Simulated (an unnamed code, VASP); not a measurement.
# MoS2 in two plane-wave programs, part 2 of 2

One calculation is typed for both programs; each brings its own data sets. How far apart do they land? The cell is taken from a series of runs on this material, whose earlier steps may have relaxed, scaled, displaced or heated it; both programs get it as it stands.

VASP 6.6.1 and the unnamed code.

So far: The starting structure; VASP: zone-centre phonons, PBEsol.

## 2. VASP: zone-centre phonons, PBEsol (continued)

Level of this step: PBEsol, no spin polarisation; plane waves and PAW (Mo_sv, S) (VASP).

Numbers of over 12 decimals in the logs are rounded to 6 here.

Parts of OUTCAR (step 2):

```text
ion  position               nearest neighbor table
   1  0.333  0.667  0.333-   2 2.39   2 2.39   2 2.39   3 2.39   3 2.39   3 2.39
   2  0.667  0.333  0.385-   1 2.39   1 2.39   1 2.39
   3  0.667  0.333  0.281-   1 2.39   1 2.39   1 2.39

  LATTYP: Found a hexagonal cell.
 ALAT       =     3.1406011151
 C/A-ratio  =     9.5523114527

 Subroutine GETGRP returns: Found 12 space group operations
 (whereof  6 operations were pure point group operations)

The static configuration has the point symmetry C_3v.
 The point group associated with its full space group is D_3h.

 Found     19 irreducible k-points:

   k-points           NKPTS =     19   k-points in BZ     NKDIM =     19   number of bands    NBANDS=     19

   dimension x,y,z NGX =    24 NGY =   24 NGZ =  224
   dimension x,y,z NGXF=    48 NGYF=   48 NGZF=  448

   ENCUT  =  500.0 eV  36.75 Ry    6.06 a.u.   5.73  5.73 54.70*2*pi/ulx,y,z

   NELECT =      26.0000    total number of electrons

 k-points in reciprocal lattice and weights: Automatic mesh
   0.00000000  0.00000000  0.00000000       0.007
   0.08333333  0.00000000  0.00000000       0.042
   0.16666667  0.00000000  0.00000000       0.042
   0.25000000  0.00000000  0.00000000       0.042
   0.33333333 -0.00000000  0.00000000       0.042
   0.41666667 -0.00000000  0.00000000       0.042
   0.50000000  0.00000000  0.00000000       0.021
   0.08333333  0.08333333  0.00000000       0.042
   0.16666667  0.08333333  0.00000000       0.083
[...]
0.33333333  0.25000000  0.00000000       0.083
   0.33333333  0.33333333  0.00000000       0.014

 average (electrostatic) potential at core
       1 -84.5345       2 -94.5320       3 -94.5320

  Total       -0.0047596     -0.0047596     -0.0221080      0.0000000      0.0000000      0.0000000
  in kB       -0.0297578     -0.0297578     -0.1382235      0.0000000      0.0000000      0.0000000
  external PRESSURE =      -0.0659130 kB  Pullay stress =       0.0000000 kB

  energy-cutoff  :      500.00
  volume of cell :      256.26
      direct lattice vectors                 reciprocal lattice vectors
     3.140601115  0.000000000  0.000000000     0.318410382  0.183834320  0.000000000
    -1.570300558  2.719840349  0.000000000     0.000000000  0.367668639  0.000000000
     0.000000000  0.000000000 30.000000000     0.000000000  0.000000000  0.033333333

 POSITION                                       TOTAL-FORCE (eV/Angst)
 -----------------------------------------------------------------------------------
     -0.00000      1.81323     10.00000         0.000000      0.000000      0.000000
      1.57030      0.90661     11.55842        -0.000000     -0.000000      0.000388
      1.57030      0.90661      8.44158        -0.000000     -0.000000     -0.000388
 -----------------------------------------------------------------------------------
    total drift:                                0.000000     -0.000000      0.000065

 MACROSCOPIC STATIC DIELECTRIC TENSOR (including local field effects in DFT)
 ------------------------------------------------------
           3.824824    -0.000000     0.000000
          -0.000000     3.824824     0.000000
           0.000000     0.000000     1.205126
 ------------------------------------------------------

 PIEZOELECTRIC TENSOR (including local field effects)  for field in x, y, z        (C/m^2)
          XX          YY          ZZ          XY          YZ          ZX
  --------------------------------------------------------------------------------
  x    -0.00000     0.00000    -0.00000     0.10258     0.00000     0.00000
  y     0.10258    -0.10258     0.00000     0.00000     0.00000     0.00000
  z    -0.00000    -0.00000     0.00000     0.00000    -0.00000     0.00000

 BORN EFFECTIVE CHARGES (including local field effects) (in |e|, cummulative output)
 ---------------------------------------------------------------------------------
 ion    1
    1    -1.10339     0.00000     0.00000
    2     0.00000    -1.10339     0.00000
    3     0.00000     0.00000    -0.09728
 ion    2
    1     0.55169    -0.00000    -0.00000
    2    -0.00000     0.55169     0.00000
    3     0.00000    -0.00000     0.04864
 ion    3
    1     0.55169    -0.00000     0.00000
    2    -0.00000     0.55169    -0.00000
    3     0.00000     0.00000     0.04864

 Eigenvectors and eigenvalues of the dynamical matrix
 ----------------------------------------------------

   1 f  =   14.155673 THz    88.942717 2PiTHz  472.182429 cm-1    58.543134 meV
             X         Y         Z           dx          dy          dz
     -0.000000  1.813227 10.000000    -0.000000    0.000000   -0.632871
      1.570301  0.906613 11.558420     0.000000   -0.000000    0.547483
      1.570301  0.906613  8.441580     0.000000   -0.000000    0.547483

   2 f  =   12.179532 THz    76.526254 2PiTHz  406.265444 cm-1    50.370473 meV
             X         Y         Z           dx          dy          dz
     -0.000000  1.813227 10.000000    -0.000000    0.000000   -0.000000
      1.570301  0.906613 11.558420     0.000000   -0.000000    0.707107
      1.570301  0.906613  8.441580     0.000000    0.000000   -0.707107

   3 f  =   11.580331 THz    72.761368 2PiTHz  386.278274 cm-1    47.892381 meV
             X         Y         Z           dx          dy          dz
     -0.000000  1.813227 10.000000     0.193921   -0.602769   -0.000000
      1.570301  0.906613 11.558420    -0.167614    0.520997    0.000000
      1.570301  0.906613  8.441580    -0.167614    0.520997    0.000000

   4 f  =   11.580331 THz    72.761368 2PiTHz  386.278274 cm-1    47.892381 meV
             X         Y         Z           dx          dy          dz
     -0.000000  1.813227 10.000000     0.602769    0.193921   -0.000000
      1.570301  0.906613 11.558420    -0.520997   -0.167614    0.000000
      1.570301  0.906613  8.441580    -0.520997   -0.167614   -0.000000

   5 f  =    8.554324 THz    53.748401 2PiTHz  285.341527 cm-1    35.377825 meV
             X         Y         Z           dx          dy          dz
     -0.000000  1.813227 10.000000     0.000000    0.000000   -0.000000
      1.570301  0.906613 11.558420     0.216557   -0.673129   -0.000000
      1.570301  0.906613  8.441580    -0.216557    0.673129    0.000000

   6 f  =    8.554324 THz    53.748401 2PiTHz  285.341527 cm-1    35.377825 meV
             X         Y         Z           dx          dy          dz
     -0.000000  1.813227 10.000000     0.000000    0.000000    0.000000
      1.570301  0.906613 11.558420    -0.673129   -0.216557   -0.000000
      1.570301  0.906613  8.441580     0.673129    0.216557    0.000000

   7 f/i=    0.001720 THz     0.010809 2PiTHz    0.057384 cm-1     0.007115 meV
             X         Y         Z           dx          dy          dz
     -0.000000  1.813227 10.000000    -0.000000   -0.000000   -0.774257
      1.570301  0.906613 11.558420    -0.000000   -0.000000   -0.447507
      1.570301  0.906613  8.441580    -0.000000   -0.000000   -0.447507

   8 f/i=    0.003447 THz     0.021658 2PiTHz    0.114977 cm-1     0.014255 meV
             X         Y         Z           dx          dy          dz
     -0.000000  1.813227 10.000000     0.012902   -0.773884    0.000000
      1.570301  0.906613 11.558420     0.007463   -0.447675    0.000000
      1.570301  0.906613  8.441580     0.007463   -0.447675    0.000000

   9 f/i=    0.003447 THz     0.021658 2PiTHz    0.114977 cm-1     0.014255 meV
             X         Y         Z           dx          dy          dz
     -0.000000  1.813227 10.000000    -0.773884   -0.012902    0.000000
      1.570301  0.906613 11.558420    -0.447675   -0.007463    0.000000
      1.570301  0.906613  8.441580    -0.447675   -0.007463    0.000000

 MACROSCOPIC STATIC DIELECTRIC TENSOR IONIC CONTRIBUTION
 ------------------------------------------------------
           0.040748    -0.000000    -0.000000
          -0.000000     0.040748     0.000000
          -0.000000     0.000000     0.000212
 ------------------------------------------------------

 ELASTIC MODULI CONTR FROM IONIC RELAXATION (kBar)
 Direction    XX          YY          ZZ          XY          YZ          ZX
 --------------------------------------------------------------------------------
 XX         -84.2146    -59.9955   -206.4706      0.0000      0.0000     -0.0000
 YY         -59.9955    -84.2146   -206.4706      0.0000     -0.0000      0.0000
 ZZ        -206.4706   -206.4706   -591.2221      0.0000     -0.0000      0.0000
 XY           0.0000      0.0000      0.0000    -12.1095      0.0000     -0.0000
 YZ           0.0000     -0.0000     -0.0000      0.0000   -312.2439      0.0000
 ZX          -0.0000      0.0000      0.0000     -0.0000      0.0000   -249.5236
 --------------------------------------------------------------------------------

 PIEZOELECTRIC TENSOR IONIC CONTR  for field in x, y, z        (C/m^2)
          XX          YY          ZZ          XY          YZ          ZX
  --------------------------------------------------------------------------------
  x    -0.00000     0.00000    -0.00000     0.02090    -0.00000     0.00000
  y     0.02090    -0.02090     0.00000     0.00000    -0.00000     0.00000
  z    -0.00000    -0.00000    -0.00000    -0.00000     0.00000    -0.00000
```

## 3. The unnamed code: zone-centre phonons, PBEsol

The unnamed code runs on its PAW soft_1 files.

The same cell, functional and mesh now go to the unnamed code, which takes its cutoff from its data sets.

Input file input.yaml:

```yaml
crystal:
  lattice:
    - [3.1406011151, 0.0, 0.0]
    - [-1.5703005576, 2.7198403489, 0.0]
    - [0.0, 0.0, 30.0]
  atoms:
    - { symbol: Mo, position: [0.3333333333, 0.6666666667, 0.3333333333] }
    - { symbol: S, position: [0.6666666667, 0.3333333333, 0.3852806503] }
    - { symbol: S, position: [0.6666666667, 0.3333333333, 0.2813860164] }
  periodic: [true, true, false]
kpoints:
  mp_grid: { grid: [12, 12, 1] }
hamiltonian:
  xc: pbesol
  pseudopotentials: { kind: paw, paw: { folder: soft_1 }, xc_functional: pbe }
scf:
  occupations: { method: fixed }
output:
  eigenvalues: true
phonons:
  method: dfpt
  dielectric: true
  raman: true
```

Command:

```bash
> dft run input.yaml --threads 8 --pin off --max-ram 16384MiB --backend cpu --events-out ev --progress --plain --runs-dir out
```

The program printed:

```text
Warning: phonons.dielectric: true without phonons.rigid_motions: the static dielectric tensor ε⁰ will be withheld (ε∞, Z* and the rows of modes are given); for a crystal or a slab, whose only rigid motions are the translations, set phonons.rigid_motions: translations
Engine: dft, aarch64-unknown-linux-gnu
Pseudopotentials: kind: paw
Pseudopotential: Mo, paw, valence charge 14, recommended cutoff 420 eV (normal), soft_1/Mo.paw
Pseudopotential: S, paw, valence charge 6, recommended cutoff 420 eV (normal), soft_1/S.paw
Functional definition: PBEsol
  exchange = pbesol_x
  correlation = pbesol_c
Crystal: 3 atoms, lattice volume = 256.258 Å³
Basis set: ecut = 420 eV, 4961 PW (Γ), exchange–correlation on 48×48×432 points (8 copies of the dense FFT grid, shifted against one another)
Bands: 17, of which v1, the nominal top of the filled ones, is band 13 counted from 1 (12 counted from 0)
Symmetry: 12 space group operations
k-points: 43 of 144 (irreducible under 2 space group operations, time reversal used)
Non-local potential: Mo, projectors of the file, l = 0: 3, l = 1: 2, l = 2: 2, l = 3: 1
Non-local potential: S, projectors of the file, l = 0: 2, l = 1: 2, l = 2: 1
PAW form: soft (Blöchl's): semilocal exchange-correlation on the pseudo side does not see the compensation charge
PAW frozen core: Mo, regenerated for the run's functional, and the local potential with it (the file was generated under x = pbe(κ = 0.804, μ = 0.219515), c = pbe(β = 0.066725))
PAW frozen core: S, regenerated for the run's functional, and the local potential with it (the file was generated under x = pbe(κ = 0.804, μ = 0.219515), c = pbe(β = 0.066725))
PAW one-centre angular grid: Mo, 590 points (default); XC on 64 Gauss nodes
PAW one-centre angular grid: S, 110 points (default); XC on 64 Gauss nodes
Initial density: superposition of atomic densities (neutral atoms: chi_scale 0, normalization atom)
Initial wavefunctions: pseudopotential atomic-orbital guess
Functional: x = pbesol(κ = 0.804, μ = 0.123457), c = pbesol(β = 0.046)
SCF iter   1: F=—  HF=-6671.600677 eV  |F-HF|=—  |Δ(HF+E_count)|=         —  Δρ=3.93e-2  dr2=5.78e0  ethr=3.10e-3  ⟨swp⟩=7.9  Hψ=5379  notcnv=0  defer=66
preconditioner: auto → none  [insulator: Δε(μ)=1.861 eV  Ē_g=9.012 eV  n_scr=16 (ndim 8)  ℏωp=9.8 eV  f_vac=0.759  ε∞_Penn≈2.2]
SCF iter   2: F=—  HF=-6672.598793 eV  |F-HF|=—  |Δ(HF+E_count)|=   9.98e-1  Δρ=5.10e-2  dr2=1.88e1  ethr=3.10e-3  ⟨swp⟩=5.8  Hψ=2964  notcnv=0  defer=76  recentre
SCF iter   3: F=—  HF=-6670.488146 eV  |F-HF|=—  |Δ(HF+E_count)|=    2.11e0  Δρ=2.02e-2  dr2=1.62e0  ethr=3.10e-3  ⟨swp⟩=5.8  Hψ=2731  notcnv=0  defer=63
SCF iter   4: F=—  HF=-6670.181412 eV  |F-HF|=—  |Δ(HF+E_count)|=   3.07e-1  Δρ=5.36e-3  dr2=3.26e-2  ethr=3.10e-3  ⟨swp⟩=4.2  Hψ=2108  notcnv=0  defer=77
SCF iter   5: F=—  HF=-6670.176125 eV  |F-HF|=—  |Δ(HF+E_count)|=   5.29e-3  Δρ=1.48e-3  dr2=9.70e-3  ethr=1.25e-4  ⟨swp⟩=3.9  Hψ=1769  notcnv=0  defer=86
SCF iter   6: F=—  HF=-6670.174277 eV  |F-HF|=—  |Δ(HF+E_count)|=   1.85e-3  Δρ=1.79e-4  dr2=4.15e-5  ethr=3.73e-5  ⟨swp⟩=3.9  Hψ=1610  notcnv=0  defer=86
SCF iter   7: F=—  HF=-6670.174286 eV  |F-HF|=—  |Δ(HF+E_count)|=   9.04e-6  Δρ=3.64e-5  dr2=2.61e-6  ethr=1.60e-7  ⟨swp⟩=4.2  Hψ=1964  notcnv=0  defer=86
SCF iter   8: F=—  HF=-6670.174277 eV  |F-HF|=—  |Δ(HF+E_count)|=   9.77e-6  Δρ=1.10e-5  dr2=2.07e-7  ethr=1.01e-8  ⟨swp⟩=3.7  Hψ=1655  notcnv=0  defer=86
SCF iter   9: F=—  HF=-6670.174277 eV  |F-HF|=—  |Δ(HF+E_count)|=   3.10e-8  Δρ=1.22e-6  dr2=5.14e-9  ethr=7.98e-10  ⟨swp⟩=3.5  Hψ=1425  notcnv=0  defer=86
SCF iter  10: F=—  HF=-6670.174277 eV  |F-HF|=—  |Δ(HF+E_count)|=  3.89e-10  Δρ=2.18e-7  dr2=1.27e-10  ethr=1.98e-11  ⟨swp⟩=3.5  Hψ=1636  notcnv=0  defer=86
SCF iter  11: F=-6670.174277 eV  HF=-6670.174277 eV  |F-HF|=4.37e-11  |Δ(HF+E_count)|=  1.87e-10  Δρ=3.95e-8  dr2=5.76e-12  ethr=1.00e-12  ⟨swp⟩=21.6  Hψ=9158  notcnv=0
SCF 1 converged in 11 iterations: F = -6670.174277 eV  dr2 = 5.76e-12
  greatest PAW one-centre occupation: 0.999 electrons in one spin orbital (limit 2), on the Mo atom at site 0 (counted from 0), in its partial waves of l = 0
DFPT response loops at Γ: preconditioner auto → none (the input reference at scf.mixing.eps_inf says where Resta's filter doesn't serve); β = 0.50; Broyden in place of MSR1
── the response to a field inside a basis, on 18×18×2 k-points: an SCF that follows is theirs, and a resumed run solves both again ──
Bands: 14, of which v1, the nominal top of the filled ones, is band 13 counted from 1 (12 counted from 0)
k-points: 90
Initial density: handed on by an earlier stage of this run
Initial wavefunctions: pseudopotential atomic-orbital guess (no wavefunctions were taken with the density)
Eigensolver: Dense (90 Hₖ)
SCF iter   1: F=—  HF=-6670.168456 eV  |F-HF|=—  |Δ(HF+E_count)|=         —  Δρ=7.00e-5  dr2=2.46e-6  ethr=1.00e-1
preconditioner: auto → none  [insulator: Δε(μ)=1.838 eV  Ē_g=7.318 eV  n_scr=16 (ndim 8)  ℏωp=9.8 eV  f_vac=0.767  ε∞_Penn≈2.8]
SCF iter   2: F=—  HF=-6670.168457 eV  |F-HF|=—  |Δ(HF+E_count)|=   1.61e-6  Δρ=3.42e-5  dr2=7.45e-7  ethr=9.46e-9
SCF iter   3: F=—  HF=-6670.168459 eV  |F-HF|=—  |Δ(HF+E_count)|=   1.63e-6  Δρ=3.12e-5  dr2=7.78e-6  ethr=2.86e-9  recentre
SCF iter   4: F=—  HF=-6670.168458 eV  |F-HF|=—  |Δ(HF+E_count)|=   1.07e-6  Δρ=2.10e-6  dr2=6.65e-9  ethr=2.86e-9
SCF iter   5: F=—  HF=-6670.168458 eV  |F-HF|=—  |Δ(HF+E_count)|=   1.20e-9  Δρ=6.92e-7  dr2=5.29e-10  ethr=2.56e-11
SCF iter   6: F=-6670.168458 eV  HF=-6670.168458 eV  |F-HF|=5.46e-12  |Δ(HF+E_count)|=  1.37e-10  Δρ=5.65e-8  dr2=4.67e-12  ethr=2.03e-12
SCF 1 converged in 6 iterations: F = -6670.168458 eV  dr2 = 4.67e-12
DFPT response loops at Γ: mixed as the last ones told, above
DFPT response loops at Γ: mixed as the last ones told, above
SCF converged after 11 iterations
Free energy (F): -6670.174277 eV
Harris-Foulkes:  -6670.174277 eV  (|F-HF|=4.37e-11)
Internal energy: -6670.174277 eV  (E = F + TS)
E sigma→0 (E₀):  -6670.174277 eV
Fermi energy:    -5.968625 eV
--- Per-component energies (eV) ---
  E_band       = -576.720183
  E_kinetic    = 634.928675
  E_local      = -45286.619429  (includes V_loc(G=0)·N_el)
  E_nonlocal   = 219.087807
  E_hartree    = 22210.506398
  E_xc         = -351.935288
  E_vxc        = -385.283884  (∫ρ·V_xc dr)
  E_paw        = -4338.633638  (= ΣΔE_a)
  E_vpaw       = -179.846312  (= ΣTr[D̂ρ^β])
  E_aug_tail   = 0.000040  (compensation charges beyond the density's cutoff)
  E_ewald      = 20242.157960
  E_core_change = 0.333199  (= ΣΔE_core)
  E_smearing   = -0.000000  (= −TS)
  E_closure    = -0.000000  (closes the sum)
  Σ components = -6670.174277   (vs F -6670.174277, Δ=0.00e0)
--- Band table (eV; the first three rows and the last of 43) ---
  k-point 0: bands = [... 9 lower, -7.8155, -7.4266, -7.4266, -6.0406, -3.0716, -3.0716, -2.7952, -2.7952]
  k-point 1: bands = [... 9 lower, -8.2923, -7.5995, -7.1148, -6.0836, -3.2190, -3.1071, -2.9207, -2.8820]
  k-point 2: bands = [... 9 lower, -8.1506, -8.0049, -7.0302, -6.3012, -3.6041, -3.2856, -3.2095, -2.4509]
  k-point 42: bands = [... 9 lower, -9.2857, -8.9542, -7.5994, -6.4849, -3.6960, -2.9769, -2.8224, -1.1741]
--- Phonons (Γ-DFPT): 4 representative perturbations + reference, on 43 of 144 k-points (Σ response iterations 18) ---
  k mesh reduced under 2 symmetry operations, with k and −k counted as one. Each operation leaves every solved perturbation unchanged. A smaller set is not considered because the run solves the response to a homogeneous field
  ASR residual: 5.236e-5 → 0.000e0 eV/Å²; symmetrization residual: 5.859e-6 eV/Å²
  ASR residual per site (eV/Å²): 2.51e-5 5.24e-5 5.24e-5
  Γ frequencies (cm⁻¹): 0.00 0.00 0.00 285.72 285.72 386.51 386.51 406.71 472.24
  ε∞ (high-frequency dielectric tensor):
        3.833182     0.000000     0.000000
        0.000000     3.833182     0.000000
        0.000000     0.000000     1.170096
  α∞ (the layer's polarisability for a field applied outside it; Å, Gaussian; ε∞ is over the cell's 30.000 Å):
        6.763724     0.000000     0.000000
        0.000000     6.763724     0.000000
        0.000000     0.000000     0.406074
  ε⁰ (static dielectric tensor): not given — the deck does not say what the cell's rigid motions are, and on a molecule in a box or a wire the rigid rotations would enter the sum over the modes at Γ. For a crystal or a slab, whose only rigid motions are the translations, set phonons.rigid_motions: translations.
  Born effective charges Z* (e; rows j = field, columns β = displacement):
    site 0:
        -1.13108   -0.00000    0.00000
         0.00000   -1.13108    0.00000
         0.00000    0.00000   -0.08077
    site 1:
         0.56554    0.00000   -0.00000
        -0.00000    0.56554    0.00000
        -0.00000    0.00000    0.04038
    site 2:
         0.56554    0.00000    0.00000
        -0.00000    0.56554   -0.00000
         0.00000   -0.00000    0.04038
  Z* charge neutrality: 1.278e-3 e pre-enforcement
  solved inside a basis spanned on kpoints, on 18×18×2 k-points transformed towards the longest dipole: ε∞ is read to err by 1.2e-2, Z* by 1.5e-2 e (field_mesh: kpoints solves on kpoints); Z* is corrected for what the basis lacks
  Raman tensors (in the event stream and the table raman_tensors.tsv): an entry may err by 4.9e-2 Å², one of the second-order susceptibility by 1.4e-2 pm/V (basis, points and sum rule); their sum over the sites missed zero by 2.699e-4 Å² ahead of its enforcement
  optical modes at Γ without the LO–TO term, one row a degenerate level:
      ω (cm⁻¹)  modes    IR ((D/Å)²/amu)  static Raman (Å⁴/amu)  depolarisation
        285.72      2             0.0000                 0.0003           0.750
        386.51      2             1.5359               318.6450           0.750
        406.71      1             0.0000                88.7347           0.099
        472.24      1             0.0039                 0.0000               —
```

It took 4.1 min on 8 threads of Arm Neoverse N1, shared host; peak memory 2.9 GiB.

Reading the cycles: dr2 is the Hartree energy of the density residual (eV), the measure of convergence; HF is the Harris–Foulkes estimate of the energy, which meets the free energy F at convergence.

## 4. Side by side

Known differences besides the potentials themselves: fixed occupations in the unnamed code, narrow Gaussian smearing in VASP; the unnamed code cuts the interaction across the vacuum, VASP repeats the sheet without a dipole correction; VASP's response is taken on the typed mesh, the unnamed code refines its own for the field response alone; the cutoff is 420 eV in the unnamed code and 500 eV in VASP; the unnamed code makes its cores anew for this functional, VASP keeps those of its PBE data sets. Total energies have different zeros and are not compared.

The two programs side by side:

| quantity | unnamed code | VASP | difference |
| --- | --- | --- | --- |
| optical mode 1 to 2 (cm⁻¹) | 285.7 | 285.3 | +0.13 % |
| optical mode 3 to 4 (cm⁻¹) | 386.5 | 386.3 | +0.06 % |
| optical mode 5 (cm⁻¹) | 406.7 | 406.3 | +0.11 % |
| optical mode 6 (cm⁻¹) | 472.2 | 472.2 | +0.01 % |

Not compared: the dielectric constant (it scales with the vacuum, whose height the programs need not share). Modes are paired by rising frequency, not by their patterns, so a pair may set unlike modes beside each other; they are those without the splitting of longitudinal modes. Where the cell holds vacuum, a pressure given here is an average over it and none of the material.

## 5. What came out

```yaml
r_m_s_difference_of_the_optical_zone_centre_modes_each_program_s_sorted_by_frequency_zone_centre_phonons_pbesol: 0.31 cm⁻¹
```

**Reading.** The r.m.s. difference of the optical zone-centre modes, each program's sorted by frequency is 0.31 cm⁻¹ (zone-centre phonons, PBEsol). Such differences can come from data sets, numerical settings and the points named under the comparisons, not from the functional's error against experiment.

[Lines on the potential files, build, host, timing and source positions are cut from VASP's logs without a mark.]

[Logs are printed without paths, hosts, clocks, repeated set-up lines and the standing remarks that a program may print on its own settings, such as how far it seeks lower states.]

[Hosts, paths, dates, database ids (printed as entryN), source tags and the programs' standing remarks are cut or masked in the printed files.]

[VASP runs that did not converge can be left out without a line of their own.]
